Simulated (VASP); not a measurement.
# Ta2Co (P6/mmm) in VASP: single point with r2SCAN

Aim: the single point of Ta2Co with r2SCAN.

All numbers are computed with VASP 6.6.1; they aren't measurements. Logs are shortened: lines on timing, memory, paths and dates and some standing lists are left out, and cuts for length are marked.

## 1. The cell of the first run

Symmetry: P6/mmm, No. 191, hexagonal system. The conventional cell has a = 4.630 Å, b = 4.630 Å, c = 2.638 Å, α = 90.00°, β = 90.00°, γ = 120.00°. Ta (site symmetry -6m2) has 5 Ta at 2.64 to 2.67 Å and 6 Co at 2.98 Å within 3.5 Å. Co (site symmetry 6/mmm) has 2 Co at 2.64 Å and 12 Ta at 2.98 Å within 3.5 Å.

## 2. Single point, r2SCAN, collinear spin, ferromagnetic start

Contents of POSCAR:

```
Ta2Co
1.0
    4.6299209078      0.0000000000      0.0000000000
   -2.3149604539      4.0096291237      0.0000000000
    0.0000000000      0.0000000000      2.6381238870
Ta Co
2 1
Direct
    0.3333333333      0.6666666667      0.5000000000
    0.6666666667      0.3333333333      0.5000000000
    0.0000000000      0.0000000000      0.0000000000
```

Contents of INCAR.step1:

```
SYSTEM = Ta2Co
PREC = Accurate
ENCUT = 520
ISMEAR = 0
SIGMA = 0.1
LREAL = .FALSE.
LASPH = .TRUE.
NELM = 150
ISPIN = 2
MAGMOM = 0.45 0.45 2.32
LMAXMIX = 4
NBANDS = 26
GGA = PE
ALGO = Normal
EDIFF = 1E-4
LWAVE = .TRUE.
LCHARG = .FALSE.
```

Contents of INCAR.step2:

```
SYSTEM = Ta2Co
PREC = Accurate
ENCUT = 520
EDIFF = 1E-7
ISMEAR = 0
SIGMA = 0.1
LREAL = .FALSE.
LASPH = .TRUE.
NELM = 150
ALGO = Normal
ISIF = 2
LWAVE = .FALSE.
LCHARG = .TRUE.
ISPIN = 2
MAGMOM = 0.45 0.45 2.32
LORBIT = 11
LMAXMIX = 4
METAGGA = R2SCAN
LMIXTAU = .TRUE.
LELF = .TRUE.
LVHAR = .TRUE.
NBANDS = 26
ISTART = 1
```

Contents of KPOINTS:

```
Automatic mesh
0
G
  12 12 18
  0 0 0
```

Potentials or basis: VASP PAW PBE potentials, release 64 (Ta_pv, Co).

Command:

```console
> cat potpaw_PBE.64/Ta_pv/POTCAR potpaw_PBE.64/Co/POTCAR > POTCAR
> cp INCAR.step1 INCAR
> mpirun -np 1 vasp_std > vasp.out
> cp INCAR.step2 INCAR
> mpirun -np 1 vasp_std > vasp.out
```

OUTCAR:

```text
SYSTEM = Ta2Co
   PREC = Accurate
   ENCUT = 520
   EDIFF = 1E-7
   ISMEAR = 0
   LREAL = .FALSE.
   LASPH = .TRUE.
   NELM = 150
   ISIF = 2
   ISPIN = 2
   LORBIT = 11
   METAGGA = R2SCAN
   ISTART = 1

 ion  position               nearest neighbor table
   1  0.333  0.667  0.500-   2 2.67   2 2.67   2 2.67   3 2.98   3 2.98   3 2.98   3 2.98   3 2.98
                             3 2.98
   2  0.667  0.333  0.500-   1 2.67   1 2.67   1 2.67   3 2.98   3 2.98   3 2.98   3 2.98   3 2.98
                             3 2.98
   3  0.000  0.000  0.000-   1 2.98   2 2.98   1 2.98   2 2.98   2 2.98   2 2.98   1 2.98   1 2.98
                             2 2.98   2 2.98   1 2.98   1 2.98

  LATTYP: Found a hexagonal cell.
 ALAT       =     4.6299209078
 C/A-ratio  =     0.5697989101

  Lattice vectors:

 A1 = (   4.6299209078,   0.0000000000,   0.0000000000)
 A2 = (  -2.3149604539,   4.0096291237,   0.0000000000)
 A3 = (   0.0000000000,   0.0000000000,   2.6381238870)

Analysis of symmetry for initial positions (statically):
=====================================================================
 Subroutine PRICEL returns:
 Original cell was already a primitive cell.

 Routine SETGRP: Setting up the symmetry group for a
 hexagonal supercell.

 Subroutine GETGRP returns: Found 24 space group operations
 (whereof 24 operations were pure point group operations)
 out of a pool of 24 trial point group operations.

The static configuration has the point symmetry D_6h.

Analysis of symmetry for dynamics (positions and initial velocities):
=====================================================================
 Subroutine PRICEL returns:
 Original cell was already a primitive cell.

 Routine SETGRP: Setting up the symmetry group for a
 hexagonal supercell.

 Subroutine GETGRP returns: Found 24 space group operations
 (whereof 24 operations were pure point group operations)
 out of a pool of 24 trial point group operations.

The dynamic configuration has the point symmetry D_6h.

Analysis of structural, dynamic, and magnetic symmetry:
=====================================================================
 Subroutine PRICEL returns:
 Original cell was already a primitive cell.

 Routine SETGRP: Setting up the symmetry group for a
 hexagonal supercell.

 Subroutine GETGRP returns: Found 24 space group operations
 (whereof 24 operations were pure point group operations)
 out of a pool of 24 trial point group operations.

The overall configuration has the point symmetry D_6h.

 Subroutine INISYM returns: Found 24 space group operations
 (whereof 24 operations are pure point group operations),
 and found     1 'primitive' translations

----------------------------------------------------------------------------------------

                                     Primitive cell

  volume of cell :      48.9748

  direct lattice vectors                    reciprocal lattice vectors
     4.629920908  0.000000000  0.000000000     0.215986411  0.124699813  0.000000000
    -2.314960454  4.009629124  0.000000000     0.000000000  0.249399625  0.000000000
     0.000000000  0.000000000  2.638123887     0.000000000  0.000000000  0.379057255

  length of vectors
     4.629920908  4.629920908  2.638123887     0.249399625  0.249399625  0.379057255

  position of ions in fractional coordinates (direct lattice)
     0.333333333  0.666666667  0.500000000
     0.666666667  0.333333333  0.500000000
     0.000000000  0.000000000  0.000000000

  ion indices of the primitive-cell ions
   primitive index   ion index
                 1           1
                 2           2
                 3           3

----------------------------------------------------------------------------------------

 KPOINTS: Automatic mesh

Automatic generation of k-mesh.
 Grid dimensions read from file:
 generate k-points for:   12   12   18

 Generating k-lattice:

  Cartesian coordinates                     Fractional coordinates (reciprocal lattice)
     0.017998868  0.010391651  0.000000000     0.083333333  0.000000000  0.000000000
     0.000000000  0.020783302  0.000000000     0.000000000  0.083333333  0.000000000
     0.000000000  0.000000000  0.021058736     0.000000000  0.000000000  0.055555556

  Length of vectors
     0.020783302  0.020783302  0.021058736

  Shift w.r.t. Gamma in fractional coordinates (k-lattice)
     0.000000000  0.000000000  0.000000000

 Subroutine IBZKPT returns following result:
 ===========================================

 Found    190 irreducible k-points:

 Following reciprocal coordinates:
            Coordinates               Weight
  0.000000  0.000000  0.000000      1.000000
  0.083333  0.000000  0.000000      6.000000
  0.166667  0.000000  0.000000      6.000000
  0.250000  0.000000  0.000000      6.000000
  0.333333  0.000000  0.000000      6.000000
  0.416667  0.000000  0.000000      6.000000
[... 16 lines left out ...]
  0.250000  0.000000  0.055556     12.000000
  0.333333  0.000000  0.055556     12.000000
 [... further k-points ...]
   k-points           NKPTS =    190   k-points in BZ     NKDIM =    190   number of bands    NBANDS=     26
   number of dos      NEDOS =    301   number of ions     NIONS =      3
   total plane-waves  NPLWV =  25920
   dimension x,y,z NGX =    36 NGY =   36 NGZ =   20
   dimension x,y,z NGXF=    72 NGYF=   72 NGZF=   40
   ions per type =               2   1
   NGX,Y,Z   is equivalent  to a cutoff of  12.93, 12.93, 12.60 a.u.
   NGXF,Y,Z  is equivalent  to a cutoff of  25.85, 25.85, 25.21 a.u.
 SYSTEM =  Ta2Co
   PREC   = accura    normal or accurate (medium, high low for compatibility)
   ISTART =      1    job   : 0-new  1-cont  2-samecut
   ICHARG =      0    charge: 1-file 2-atom 10-const
   ISPIN  =      2    spin polarized calculation?
   LNONCOLLINEAR =      F non collinear calculations
   LSORBIT =      F    spin-orbit coupling
   LASPH  =      T    aspherical Exc in radial PAW
   ENCUT  =  520.0 eV  38.22 Ry    6.18 a.u.   8.61  8.61  4.91*2*pi/ulx,y,z
   NELM   =    150;   NELMIN=  2; NELMDL=  0     # of ELM steps
   EDIFF  = 0.1E-06   stopping-criterion for ELM
   LREAL  =      F    real-space projection
   EDIFFG = 0.1E-05   stopping-criterion for IOM
   NSW    =      0    number of steps for IOM
   IBRION =     -1    ionic relax: 0-MD 1-quasi-New 2-CG
   NFREE  =      0    steps in history (QN), initial steepest desc. (CG)
   ISIF   =      2    stress and relaxation
   ISYM   =      2    0-nonsym 1-usesym 2-fastsym
   POTIM  = 0.5000    time-step for ionic-motion
   TEBEG  =    0.0;   TEEND  =   0.0 temperature during run
   PSTRESS=    0.0 pullay stress
   NELECT =      31.0000    total number of electrons
   NUPDOWN=      -1.0000    fix difference up-down
   EMIN   =  10.00;   EMAX   =-10.00  energy-range for DOS
   EFERMI =   0.00;   METHOD = LEGACY
   ISMEAR =     0;   SIGMA  =   0.10  broadening in eV -4-tet -1-fermi 0-gaus
   EFERMI_NEDOS =   21; number of points for ismear=-14 and -15
   IALGO  =     38    algorithm
   IMIX   =      4    mixing-type and parameters
     AMIX     =   0.40;   BMIX     =  1.00
     AMIX_MAG =   1.60;   BMIX_MAG =  1.00
  volume/ion in A,a.u.               =      16.32       110.17
  Fermi-wavevector in a.u.,A,eV,Ry     =   1.405630  2.656256 26.882340  1.975796
  Thomas-Fermi vector in A             =   2.528072
   LORBIT       =     11    0 simple, 1 ext, 2 COOP (PROOUT), +10 PAW based schemes
   METAGGA = R2SCAN    functional components
   LHFCALC =     F    Hartree Fock is set to
   AEXX    =    0.0000 exact exchange contribution
   IVDW    =     0    specifies the selected vdW correction
   LEPSILON=     F    determine dielectric tensor
   LRPA    =     F    only Hartree local field effects (RPA)
 spin polarized calculation
 Gauss-broadening in eV      SIGMA  =   0.10
  energy-cutoff  :      520.00
  volume of cell :       48.97
 maximum number of plane-waves:      1346
 NGX is ok and might be reduce to    36
   NGX = 17   NGY = 17   NGZ =  9

 number of electron      30.9999988 magnetization       3.0192624

 Free energy of the ion-electron system (eV)
  ---------------------------------------------------
  ext. energy  EPLUGINS =         0.00000000
  ---------------------------------------------------
  free energy    TOTEN  =      -108.75223937 eV

  energy without entropy =     -108.73882306  energy(sigma->0) =     -108.74553121

 E-fermi :   6.2387     XC(G=0): -13.6634

 val. band max:        6.2380148007   @ k =   0.1667   0.0833   0.5000
 cond. band min:       6.2390256770   @ k =   0.2500   0.0000   0.3889
 fundamental gap:      0.0010108763
 Fermi energy:         6.2387241785

 spin component 1

 k-point     1 :       0.0000    0.0000    0.0000
  band No.  band energies     occupation
      1     -29.6284      1.00000
      2     -29.6284      1.00000
      3     -28.5468      1.00000
      4     -28.5468      1.00000
      5     -28.1722      1.00000
      6     -27.9588      1.00000
[... 18 lines left out ...]
     25      13.6936      0.00000
     26      17.0684      0.00000

 k-point     2 :       0.0833    0.0000    0.0000
  band No.  band energies     occupation
      1     -29.6347      1.00000
      2     -29.6154      1.00000
      3     -28.5614      1.00000
      4     -28.5395      1.00000
      5     -28.1690      1.00000
      6     -27.9621      1.00000
[... 18 lines left out ...]
     25      13.4060      0.00000
     26      17.2000      0.00000

 k-point     3 :       0.1667    0.0000    0.0000
  band No.  band energies     occupation
      1     -29.6514      1.00000
      2     -29.5778      1.00000
      3     -28.6030      1.00000
      4     -28.5201      1.00000
      5     -28.1598      1.00000
      6     -27.9716      1.00000
[... 572 lines left out ...]
 k-point    23 :       0.2500    0.0000    0.0556
  band No.  band energies     occupation
      1     -29.6665      1.00000
      2     -29.5145      1.00000
      3     -28.6600      1.00000
      4     -28.4894      1.00000
      5     -28.2027      1.00000
      6     -28.0401      1.00000
[... 18 lines left out ...]
     25      13.7577      0.00000
     26      17.4547      0.00000

 k-point    24 :       0.3333    0.0000    0.0556
  band No.  band energies     occupation
      1     -29.6874      1.00000
      2     -29.4486      1.00000
      3     -28.7312      1.00000
      4     -28.4647      1.00000
      5     -28.1845      1.00000
      6     -28.0586      1.00000
[... 18 lines left out ...]
     25      14.8879      0.00000
     26      17.8219      0.00000

 [... further k-points ...]

 spin component 2

 k-point     1 :       0.0000    0.0000    0.0000
  band No.  band energies     occupation
      1     -29.1698      1.00000
      2     -29.1698      1.00000
      3     -28.2216      1.00000
      4     -28.2216      1.00000
      5     -27.9999      1.00000
      6     -27.7999      1.00000
[... 18 lines left out ...]
     25      14.0905      0.00000
     26      17.4337      0.00000

 k-point     2 :       0.0833    0.0000    0.0000
  band No.  band energies     occupation
      1     -29.1761      1.00000
      2     -29.1587      1.00000
      3     -28.2341      1.00000
      4     -28.2144      1.00000
      5     -27.9969      1.00000
      6     -27.8030      1.00000
[... 18 lines left out ...]
     25      13.8184      0.00000
     26      17.5594      0.00000

 k-point     3 :       0.1667    0.0000    0.0000
  band No.  band energies     occupation
      1     -29.1931      1.00000
      2     -29.1270      1.00000
      3     -28.2696      1.00000
      4     -28.1952      1.00000
      5     -27.9882      1.00000
      6     -27.8119      1.00000
[... 572 lines left out ...]
 k-point    23 :       0.2500    0.0000    0.0556
  band No.  band energies     occupation
      1     -29.2083      1.00000
      2     -29.0727      1.00000
      3     -28.3169      1.00000
      4     -28.1647      1.00000
      5     -28.0312      1.00000
      6     -27.8787      1.00000
[... 18 lines left out ...]
     25      14.7501      0.00000
     26      17.8193      0.00000

 k-point    24 :       0.3333    0.0000    0.0556
  band No.  band energies     occupation
      1     -29.2294      1.00000
      2     -29.0182      1.00000
      3     -28.3764      1.00000
      4     -28.1405      1.00000
      5     -28.0141      1.00000
      6     -27.8960      1.00000
[... 18 lines left out ...]
     25      15.7746      0.00000
     26      18.2153      0.00000

 [... further k-points ...]
[... 5 lines left out ...]
  --------------------------------------------------------------------------------------
  -------------------------------------------------------------------------------------
  Total        0.1615379      0.1615379      0.2334174      0.0000000      0.0000000      0.0000000
  in kB        5.2845998      5.2845998      7.6360866      0.0000000      0.0000000      0.0000000
  external PRESSURE =       6.0684287 kB  Pullay stress =       0.0000000 kB

 VOLUME and BASIS-vectors are now :
 -----------------------------------------------------------------------------
  energy-cutoff  :      520.00
  volume of cell :       48.97
      direct lattice vectors                 reciprocal lattice vectors
     4.629920908  0.000000000  0.000000000     0.215986411  0.124699813  0.000000000
    -2.314960454  4.009629124  0.000000000     0.000000000  0.249399625  0.000000000
     0.000000000  0.000000000  2.638123887     0.000000000  0.000000000  0.379057255

 POSITION                                       TOTAL-FORCE (eV/Angst)
 -----------------------------------------------------------------------------------
     -0.00000      2.67309      1.31906         0.000000     -0.000000     -0.000000
      2.31496      1.33654      1.31906        -0.000000      0.000000      0.000000
      0.00000      0.00000      0.00000         0.000000      0.000000      0.000000
 -----------------------------------------------------------------------------------
    total drift:                                0.000000      0.000000     -0.000000

  FREE ENERGIE OF THE ION-ELECTRON SYSTEM (eV)
  ---------------------------------------------------
  free  energy   TOTEN  =      -108.7522393716 eV

  energy  without entropy=     -108.7388230570  energy(sigma->0) =     -108.74553121

 total charge

# of ion       s       p       d       tot
------------------------------------------
    1        0.403   6.154   2.510   9.067
    2        0.403   6.154   2.510   9.067
    3        0.436   0.459   7.077   7.973
--------------------------------------------------
tot          1.242  12.768  12.097  26.107

 magnetization (x)

# of ion       s       p       d       tot
------------------------------------------
    1        0.029   0.023   0.402   0.454
    2        0.029   0.023   0.402   0.454
    3        0.010  -0.027   2.088   2.071
--------------------------------------------------
tot          0.068   0.019   2.893   2.979
```

Wall time 13 min (1 thread of Intel Xeon 6975P-C (Granite Rapids), shared host); peak memory 0.47 GiB.

What came out:

```
Free energy                                           : -108.7522 eV
Pressure                                              : 0.6 GPa
Band gap on the k mesh                                : zero (filled and empty bands overlap)
Net moment                                            : 3.02 μB per cell
Site moments                                          : Ta +0.45; Co +2.07 μB
Valence electrons inside the program's atomic spheres : Ta 9.07; Co 7.97
```

Caveat: the PAW data sets were made with another functional, which shifts forces and pressure a little; spin-orbit coupling is left out, which moves the levels of the heavy elements.
